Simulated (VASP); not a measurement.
A 71-atom supercell of GaN (wurtzite) holds N vacancy in charge state +1. It is relaxed twice with PBE, with the total moment held at 0 and at 2 μB, and the energies compared are HSE06 single points on these two structures. Level of theory: HSE06 screened hybrid, VASP's PBE PAW potentials (set 64) (plane waves; VASP 6.6.1). Numerical set-up: PREC = Normal, LREAL = Auto, ISYM = 0, NELECT = 282.0, EDIFF = 1E-5, 400 eV cut-off, 1×1×1 Γ-centred mesh, Gaussian smearing of 0.050 eV, potentials Ga N.

The cell is charged, with a uniform compensating background. The supercell is sampled at Γ alone, which is coarse: total energies, pressure and levels can be off, energies of defects by several tenths of an eV.

**Question.** Which spin state lies lower, and by how much?

**Answer.** The state with 0 μB lies lower, by 2.95 eV.

The cell is a supercell with a defect, built from GaN (wurtzite). The cell's shape comes from a PBE relaxation.
